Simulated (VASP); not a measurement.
Method: PBE GGA, VASP's PBE PAW potentials (set 64) (plane waves; VASP).

The input files of a VASP run:

INCAR:
```
ALGO=Normal
EDIFF=1E-6
ENCUT=400
GGA=PE
ISIF=2
ISMEAR=1
LASPH=.True.
LCHARG=.False.
LMAXMIX=4
LREAL=.False.
LWAVE=.False.
NELM=100
PREC=Accurate
SIGMA=0.1
SYSTEM=Nb
```

**KPOINTS**
```
K-points
0
G
14 14 14
```

File POSCAR:
```
Nb
1
   -1.6561570000     1.6689980000     1.6272970000
    1.6561570000    -1.6689980000     1.6272970000
    1.6561570000     1.6689980000    -1.6272970000
Nb
1
Direct
  0.0000000000   0.0000000000   0.0000000000
```

POTCAR, in this order: Nb_sv (PBE.64 set). Program: vasp_std.

Task: Estimate the energy per atom (σ→0), band gap (on the k-mesh).

Result: 
- energy per atom (σ→0): -10.206 eV/atom
- band gap (on the k-mesh): none (metal, semimetal or under 0.01 eV)

OSZICAR:
```
...
DAV:   6    -0.102468421135E+02    0.38661E+00   -0.75745E-01 13162   0.112E+01    0.260E+00
DAV:   7    -0.102016021942E+02    0.45240E-01   -0.23047E-01 13312   0.601E+00    0.918E-01
DAV:   8    -0.102059661416E+02   -0.43639E-02   -0.10922E-02  9818   0.156E+00    0.637E-02
DAV:   9    -0.102059772866E+02   -0.11145E-04   -0.86468E-04 14060   0.322E-01    0.334E-02
DAV:  10    -0.102059877224E+02   -0.10436E-04   -0.22566E-05  9908   0.710E-02    0.129E-02
DAV:  11    -0.102059801724E+02    0.75500E-05   -0.31071E-06  9558   0.309E-02    0.257E-03
DAV:  12    -0.102059803014E+02   -0.12906E-06   -0.60821E-08  4922   0.379E-03
   1 F= -.10205980E+02 E0= -.10205803E+02  d E =-.531248E-03
```

The compound is Nb in the bcc structure. The cell was not relaxed at this level, and it is strained from cubic bcc to orthorhombic symmetry (Immm).
